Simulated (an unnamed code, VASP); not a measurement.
# Cross-check of Ta (Ta wire along [110], 5 atoms a period) between VASP and the unnamed code

Aim: how closely do two programs agree when they are given the same cell, functional and k mesh? Of the first pair: The structure shown is the start of the unnamed-code relaxation below; VASP solves that cell, so the two are compared at the walk's first step.

Method: plane waves, with VASP 6.6.1 beside it; PBE, in the unnamed code.

## (1) Starting point

The cell holds 5 atoms: 5 Ta. Its edges and angles: a = 10.120 Å, b = 11.495 Å, c = 4.695 Å, α = 90.0°, β = 90.0°, γ = 90.0°. Vacuum lies along a and b. The structure's axis is c.

Structure file:

```cif
data_structure
_symmetry_space_group_name_H-M 'P 1'
_symmetry_Int_Tables_number 1
_cell_length_a 10.1200
_cell_length_b 11.4950
_cell_length_c 4.6952
_cell_angle_alpha 90.000
_cell_angle_beta 90.000
_cell_angle_gamma 90.000
_cell_volume 546.19
loop_
_atom_site_label
_atom_site_type_symbol
_atom_site_fract_x
_atom_site_fract_y
_atom_site_fract_z
_atom_site_occupancy
Ta1 Ta 0.50000 0.50001 0.00000 1
Ta2 Ta 0.33597 0.50001 0.50000 1
Ta3 Ta 0.50000 0.29578 0.50000 1
Ta4 Ta 0.50000 0.70424 0.50000 1
Ta5 Ta 0.66403 0.50001 0.50000 1
```

## (2) the unnamed code: relaxation, PBE

The unnamed code runs on its default PAW (the set named soft_2) files.

The two programs are compared at the cell with which this relaxation starts, whose forces are those of its first step.

input.yaml

```yaml
crystal:
  lattice:
    - [10.12, 0.0, 0.0]
    - [0.0, 11.495, 0.0]
    - [0.0, 0.0, 4.6951890271]
  atoms:
    - { symbol: Ta, position: [0.5, 0.500008222, 0.0] }
    - { symbol: Ta, position: [0.335968379, 0.500008222, 0.5] }
    - { symbol: Ta, position: [0.5, 0.295780774, 0.5] }
    - { symbol: Ta, position: [0.5, 0.70423567, 0.5] }
    - { symbol: Ta, position: [0.664031621, 0.500008222, 0.5] }
kpoints:
  mp_grid: { grid: [1, 1, 18] }
scf:
  occupations: { method: fermi_dirac, width: 0.05 }
hamiltonian:
  xc: pbe
relax:
  cell: { fix: [a, b, alpha, beta, gamma] }
  max_steps: 60
```

The run is started by

```
$ dft run input.yaml --threads 4 --pin off --max-ram 16384MiB --backend cpu --events-out ev --progress --plain --runs-dir out
```

Numbers of over 12 decimals in the logs are rounded to 6 here.

What it wrote:

```text
Engine: dft, aarch64-unknown-linux-gnu
Pseudopotentials: kind: paw
Pseudopotential: Ta, paw, valence charge 13, recommended cutoff 420 eV (normal), Ta.paw
Functional definition: PBE
  parameter kappa = 0.804
  parameter beta = 0.066725
  exchange = pbe_x(kappa = kappa, mu = beta*pi^2/3)
  correlation = pbe_c(beta = beta)
Crystal: 5 atoms, lattice volume = 546.189 Å³
Basis set: ecut = 420 eV, 10641 PW (Γ), exchange–correlation on 144×160×64 points (8 copies of the dense FFT grid, shifted against one another)
Bands: 39, of which v1, the nominal top of the filled ones, is band 33 counted from 1 (32 counted from 0)
Symmetry: 8 space group operations
Space group: Pmmm (ITA 47), of the structure as read, at distance tolerance 8.2e-5 Å
k-points: 10 of 18
Non-local potential: Ta, projectors of the file, l = 0: 3, l = 1: 2, l = 2: 2, l = 3: 1
PAW form: soft (Blöchl's): semilocal exchange-correlation on the pseudo side does not see the compensation charge
PAW one-centre angular grid: Ta, 590 points (default); XC on 64 Gauss nodes
Initial density: superposition of atomic densities (neutral atoms: chi_scale 0, normalization atom), corrected by the library's trained network
Initial wavefunctions: pseudopotential atomic-orbital guess
Functional: x = pbe(κ = 0.804, μ = 0.219515), c = pbe(β = 0.066725)
SCF iter   1: F=—  HF=-49645.033136 eV  |F-HF|=—  |Δ(HF+E_count)|=         —  Δρ=7.99e-3  dr2=5.93e-1  ethr=1.77e-3  ⟨swp⟩=8.4  Hψ=1676  notcnv=0
preconditioner: auto → LDOS  [metal: Δε(μ)=0.236 eV  Ē_g=2.245 eV  σ=0.050 eV  W_gap=0.50  n_scr=74 (ndim 8)  ℏωp=7.9 eV  f_vac=0.567  D(μ)=8.32/eV (n_scr^D=44)  β→1.0]
SCF iter   2: F=—  HF=-49645.043156 eV  |F-HF|=—  |Δ(HF+E_count)|=   1.00e-2  Δρ=6.84e-3  dr2=8.27e-1  ethr=9.12e-4  ⟨swp⟩=4.6  Hψ=814  notcnv=0
SCF iter   3: F=—  HF=-49644.969556 eV  |F-HF|=—  |Δ(HF+E_count)|=   7.36e-2  Δρ=1.76e-3  dr2=2.10e-2  ethr=9.12e-4  ⟨swp⟩=3.1  Hψ=612  notcnv=0
SCF iter   4: F=—  HF=-49644.970752 eV  |F-HF|=—  |Δ(HF+E_count)|=   1.20e-3  Δρ=1.10e-3  dr2=2.37e-2  ethr=3.23e-5  ⟨swp⟩=2.1  Hψ=574  notcnv=0
SCF iter   5: F=—  HF=-49644.969575 eV  |F-HF|=—  |Δ(HF+E_count)|=   1.18e-3  Δρ=4.48e-4  dr2=2.45e-3  ethr=3.23e-5  ⟨swp⟩=1.7  Hψ=481  notcnv=0
SCF iter   6: F=—  HF=-49644.969460 eV  |F-HF|=—  |Δ(HF+E_count)|=   1.15e-4  Δρ=2.26e-4  dr2=1.23e-3  ethr=3.77e-6  ⟨swp⟩=2.2  Hψ=517  notcnv=0
SCF iter   7: F=—  HF=-49644.969421 eV  |F-HF|=—  |Δ(HF+E_count)|=   3.92e-5  Δρ=8.05e-5  dr2=1.15e-4  ethr=1.89e-6  ⟨swp⟩=2.0  Hψ=447  notcnv=0
SCF iter   8: F=—  HF=-49644.969425 eV  |F-HF|=—  |Δ(HF+E_count)|=   4.44e-6  Δρ=1.74e-5  dr2=2.84e-6  ethr=1.77e-7  ⟨swp⟩=2.6  Hψ=477  notcnv=0
SCF iter   9: F=—  HF=-49644.969621 eV  |F-HF|=—  |Δ(HF+E_count)|=   1.95e-4  Δρ=6.49e-6  dr2=4.93e-7  ethr=4.37e-9  ⟨swp⟩=2.8  Hψ=562  notcnv=0
SCF iter  10: F=-49644.969621 eV  HF=-49644.969621 eV  |F-HF|=9.98e-9  |Δ(HF+E_count)|=   1.40e-7  Δρ=1.87e-6  dr2=3.53e-8  ethr=1.54e-10  ⟨swp⟩=6.2  Hψ=1551  notcnv=0
SCF 1 converged in 10 iterations: F = -49644.969621 eV  dr2 = 3.53e-8
  greatest PAW one-centre occupation: 0.999 electrons in one spin orbital (limit 2), on the Ta atom at site 4 (counted from 0), in its partial waves of l = 0
relax step   1: F+E_penalty+E_count = -49644.96962069 eV  Δ(F+E_penalty+E_count) = +0.000e0 eV  max|allowed force component| = 5.323e0 eV/Å  Δτ_max = 0.0000 Å  P = -5.391 GPa  Ω = 546.189 Å³  fix = [a, b, alpha, beta, gamma]  reactions: a -3.755, b -7.311 GPa  (10 SCF iters, dr2 threshold 1.00e-7 eV, accepted)
[...]
relax step   6: F+E_penalty+E_count = -49648.76367378 eV  Δ(F+E_penalty+E_count) = -1.857e-2 eV  max|allowed force component| = 9.111e-2 eV/Å  Δτ_max = 0.0288 Å  P = -0.058 GPa  Ω = 486.247 Å³  energy of the carried Pulay correction = +2.872e-3 eV  fix = [a, b, alpha, beta, gamma]  reactions: a -0.081, b -0.013 GPa  (7 SCF iters, dr2 threshold 5.00e-7 eV, accepted)
[...]
relax step   7: F+E_penalty+E_count = -49648.76416577 eV  Δ(F+E_penalty+E_count) = -4.920e-4 eV  max|allowed force component| = 2.547e-2 eV/Å  Δτ_max = 0.0074 Å  P = +0.028 GPa  Ω = 486.093 Å³  energy of the carried Pulay correction = +2.879e-3 eV  fix = [a, b, alpha, beta, gamma]  reactions: a +0.043, b +0.025 GPa  (6 SCF iters, dr2 threshold 5.00e-7 eV, accepted)
[...]
relax step   8: F+E_penalty+E_count = -49648.76421039 eV  Δ(F+E_penalty+E_count) = -4.462e-5 eV  max|allowed force component| = 2.547e-4 eV/Å  Δτ_max = 0.0018 Å  P = +0.012 GPa  Ω = 486.063 Å³  energy of the carried Pulay correction = +2.881e-3 eV  fix = [a, b, alpha, beta, gamma]  reactions: a +0.015, b +0.020 GPa  (6 SCF iters, dr2 threshold 4.05e-8 eV, accepted)
[...]
relax step   9: F+E_penalty+E_count = -49648.76268626 eV  Δ(F+E_penalty+E_count) = +1.524e-3 eV  max|allowed force component| = 3.459e-4 eV/Å  Δτ_max = 0.0000 Å  P = +0.009 GPa  Ω = 486.063 Å³  fix = [a, b, alpha, beta, gamma]  reactions: a +0.015, b +0.019 GPa  stress off target by 5.73e-3 GPa on what of the cell is left free  SCF on the basis re-selected at this cell (its energy is not comparable with the rows above)  (7 SCF iters)
basis re-selected at this cell: Δ(F+E_penalty+E_count) = +1.524e-3 eV, ΔP = -0.003 GPa vs the last step (what re-selecting the basis moved, of the pressure what is left beyond the Pulay correction that the steps carried, after the strain that the cell walked since its last selection, with what the two solves' SCF thresholds leave and, on support functions, any second-order correction that the steps lacked; it is no measure of the basis error at this ecutwfc). The dense FFT grid was sized anew with the basis: this SCF ran on 72×80×30 points, the steps before it on 72×80×32, so part of this shift can come from that change (see relax.cell in the input reference). [rest of the remark cut]
SCF converged after 7 iterations
Free energy (F): -49648.762686 eV
Harris-Foulkes:  -49648.762686 eV  (|F-HF|=1.46e-11)
Internal energy: -49648.721489 eV  (E = F + TS)
E sigma→0 (E₀):  -49648.742087 eV
Entropy (-TS):   -0.041198 eV (-8.240 meV/atom)
Fermi energy:    0.896048 eV
--- Per-component energies (eV) ---
  E_band       = -1674.317613
  E_kinetic    = 1820.614763
  E_local      = -18513.494615  (includes V_loc(G=0)·N_el)
  E_nonlocal   = 84.907768
  E_hartree    = 8251.267604
  E_xc         = -1080.684271
  E_vxc        = -1004.542127  (∫ρ·V_xc dr)
  E_paw        = -41984.028095  (= ΣΔE_a)
  E_vpaw       = -564.339499  (= ΣTr[D̂ρ^β])
  E_aug_tail   = 0.000743  (compensation charges beyond the density's cutoff)
  E_ewald      = 1772.694614
  E_smearing   = -0.041198  (= −TS)
  E_closure    = 0.000000  (closes the sum)
  Σ components = -49648.762686   (vs F -49648.762686, Δ=0.00e0)
--- Forces (eV/Å), atoms counted from 1 ---
  atom   1  Ta    -0.00000000     0.00000000     0.00000000
  atom   2  Ta    -0.00017461     0.00000000     0.00000000
  atom   3  Ta     0.00000000    -0.00034591     0.00000000
  atom   4  Ta     0.00000000     0.00034591     0.00000000
  atom   5  Ta     0.00017461     0.00000000     0.00000000
  max |Σ_I F_I| component: 2.71e-20 eV/Å
--- Stress (GPa, compression-positive) ---
        0.014579       0.000000       0.000000
        0.000000       0.018959       0.000000
        0.000000       0.000000      -0.005730
  P = ⅓ Tr σ = 0.0093 GPa (0.093 kbar)
--- Relaxed structure (8 steps of the walk, 8 accepted, 1 SCFs on fresh bases) ---
  F+E_penalty+E_count = -49648.76268626 eV   max|allowed force component| = 3.459e-4 eV/Å   (the final SCF, on the basis selected at the relaxed cell)
  cell:  # Å, volume = 486.0629 Å³
    - [10.12, 0.0, 0.0]
    - [0.0, 11.495, 0.0]
    - [0.0, 0.0, 4.178333]
  atoms:
    - { symbol: Ta, position: [0.5, 0.500008222, 0.0] }
    - { symbol: Ta, position: [0.341462, 0.500008222, 0.5] }
    - { symbol: Ta, position: [0.5, 0.327172, 0.5] }
    - { symbol: Ta, position: [0.5, 0.672844, 0.5] }
    - { symbol: Ta, position: [0.658538, 0.500008222, 0.5] }
```

Wall time 25 s (4 threads of Arm Neoverse V2, shared host); peak memory 0.91 GiB.

The column dr2 measures how far the density is from self-consistency, as an energy; F and HF (Harris–Foulkes) agree once it is small.

## (3) VASP: single point, PBE, start cell, pair 1

The same cell, functional, mesh and smearing now go to VASP, with its own data sets.

Lines of VASP's logs that name or quote its potential files are left out.

INCAR

```
SYSTEM = Ta
PREC = Accurate
ENCUT = 400
EDIFF = 1E-06
NELM = 120
ISMEAR = -1
SIGMA = 0.05
LREAL = .FALSE.
ALGO = Normal
GGA = PE
NBANDS = 34
LASPH = .TRUE.
LORBIT = 11
LWAVE = .FALSE.
LCHARG = .FALSE.
ISIF = 2
GGA_COMPAT = .FALSE.
KPAR = 2
```

POSCAR

```
Ta
1.0
   10.1200000000      0.0000000000      0.0000000000
    0.0000000000     11.4950000000      0.0000000000
    0.0000000000      0.0000000000      4.6951890000
Ta
5
Direct
    0.5000000000      0.5000082645      0.0000000000
    0.3359683794      0.5000082645      0.5000001065
    0.5000000000      0.2957807742      0.5000001065
    0.5000000000      0.7042356677      0.5000001065
    0.6640316206      0.5000082645      0.5000001065
```

KPOINTS

```
Automatic mesh
0
Gamma
1 1 18
0 0 0
```

Potentials, in the order of the species: Ta_pv (PBE family, release 64).

The run is started by

```
$ mpirun -np 2 vasp_std
```

What it wrote:

```text
[banner, memory and clock lines left out]
running    2 mpi-ranks, on    1 nodes
 distrk:  each k-point on    1 cores,    2 groups
 distr:  one band on    1 cores,    1 groups

 POSCAR found type information on POSCAR Ta
 POSCAR found :  1 types and       5 ions
 LDA part: xc-table for (Slater+PW92), standard interpolation
 POSCAR, INCAR and KPOINTS ok, starting setup
 FFT: planning ... GRIDC
 FFT: planning ... GRID_SOFT
 FFT: planning ... GRID
 WAVECAR not read
 entering main loop
       N       E                     dE             d eps       ncg     rms          rms(c)
DAV:   1     0.277071477163E+03    0.27707E+03   -0.25313E+04   968   0.100E+03
DAV:   2    -0.205858770536E+02   -0.29766E+03   -0.29215E+03   840   0.255E+02
DAV:   3    -0.485181541629E+02   -0.27932E+02   -0.27254E+02   996   0.534E+01
DAV:   4    -0.501511170194E+02   -0.16330E+01   -0.15846E+01   960   0.995E+00
DAV:   5    -0.502408337838E+02   -0.89717E-01   -0.89321E-01  1048   0.198E+00    0.179E+01
DAV:   6    -0.469585454103E+02    0.32823E+01   -0.70366E+01   944   0.323E+01    0.126E+01
DAV:   7    -0.449377852361E+02    0.20208E+01   -0.80985E+01   952   0.198E+01    0.848E+00
DAV:   8    -0.431295173591E+02    0.18083E+01   -0.11212E+01   942   0.115E+01    0.354E+00
DAV:   9    -0.428678221171E+02    0.26170E+00   -0.26026E+00   952   0.621E+00    0.161E+00
DAV:  10    -0.428422832232E+02    0.25539E-01   -0.68355E-01  1016   0.379E+00    0.922E-01
DAV:  11    -0.428311083064E+02    0.11175E-01   -0.19540E-01   992   0.197E+00    0.446E-01
DAV:  12    -0.428337746128E+02   -0.26663E-02   -0.18210E-02  1022   0.729E-01    0.188E-01
DAV:  13    -0.428386473355E+02   -0.48727E-02   -0.83659E-03   808   0.283E-01    0.851E-02
DAV:  14    -0.428408684545E+02   -0.22211E-02   -0.20134E-03   888   0.213E-01    0.486E-02
DAV:  15    -0.428421829481E+02   -0.13145E-02   -0.87471E-04   836   0.134E-01    0.242E-02
DAV:  16    -0.428427778824E+02   -0.59493E-03   -0.26348E-04  1072   0.694E-02    0.185E-02
DAV:  17    -0.428431527410E+02   -0.37486E-03   -0.90302E-05   804   0.561E-02    0.976E-03
DAV:  18    -0.428433456232E+02   -0.19288E-03   -0.35254E-05   772   0.276E-02    0.537E-03
DAV:  19    -0.428433625278E+02   -0.16905E-04   -0.16401E-05   846   0.165E-02    0.557E-03
DAV:  20    -0.428433629611E+02   -0.43323E-06   -0.10879E-05   900   0.159E-02    0.234E-03
DAV:  21    -0.428433630134E+02   -0.52367E-07   -0.86962E-07   606   0.505E-03
   1 F= -.42843363E+02 E0= -.42807339E+02  d E =-.720478E-01
```

Hardware: 2 MPI ranks of Intel Xeon Platinum 8559C (Emerald Rapids), shared host.

[end of part 1 of 2]

[Lines on the potential files, build, host, timing and source positions are cut from VASP's logs without a mark.]

[Logs are printed without paths, hosts, clocks, repeated set-up lines and the standing remarks that a program may print on its own settings, such as how far it seeks lower states.]

[Hosts, paths, dates, database ids (printed as entryN), source tags and the programs' standing remarks are cut or masked in the printed files.]

[VASP runs that did not converge can be left out without a line of their own.]
